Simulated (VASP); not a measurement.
An input for the unnamed code (written as the equivalent of a VASP run, and not itself run):

Unnamed-code input:
```yaml
crystal:
  lattice:
    - [-2.5131673, 2.4629040, 2.4629040]
    - [2.5131673, -2.4629040, 2.4629040]
    - [2.5131673, 2.4629040, -2.4629040]
  atoms:
    - { symbol: Ba, position: [0.0000000, 0.0000000, 1.0000000] }
kpoints:
  mp_grid: { grid: [10, 10, 10] }
hamiltonian:
  xc: pbe
  pseudopotentials: { kind: paw }
scf:
  occupations: { method: methfessel_paxton, width: 0.1 }
  max_iter: 100
output: { forces: true, stress: true, eigenvalues: true }
```

Q: Translate this input to VASP (INCAR, KPOINTS, POSCAR, choice of POTCAR).

A: One answer among several that fit: 
POSCAR:
```
Ba
1.0
 -2.5131673411   2.4629039942   2.4629039942
  2.5131673411  -2.4629039942   2.4629039942
  2.5131673411   2.4629039942  -2.4629039942
Ba
1
Direct
  0.0000000000   0.0000000000   1.0000000000
```

INCAR:
```
SYSTEM = Ba
PREC = Accurate
ENCUT = 480
EDIFF = 1E-7
NELM = 100
ALGO = Normal
LREAL = .FALSE.
LASPH = .TRUE.
ISMEAR = 1
SIGMA = 0.1
GGA = PE
LMAXMIX = 4
LWAVE = .FALSE.
LCHARG = .FALSE.
ISIF = 2
```

### KPOINTS
```
Automatic mesh
0
Gamma
10 10 10
0 0 0
```

POTCAR, in this order: Ba_sv (PBE.64 set). Program: vasp_std.

Limits of the translation: each code has its own PAW files, so the cut-off isn't converted (ENCUT is set for VASP's; basis.ecutwfc is left out, and the unnamed code then takes the one that its files recommend); the unnamed code stops its SCF on the density residual and VASP on the energy change (EDIFF).

The compound is Ba in the bcc structure. This cell was strained or had an atom moved on purpose.
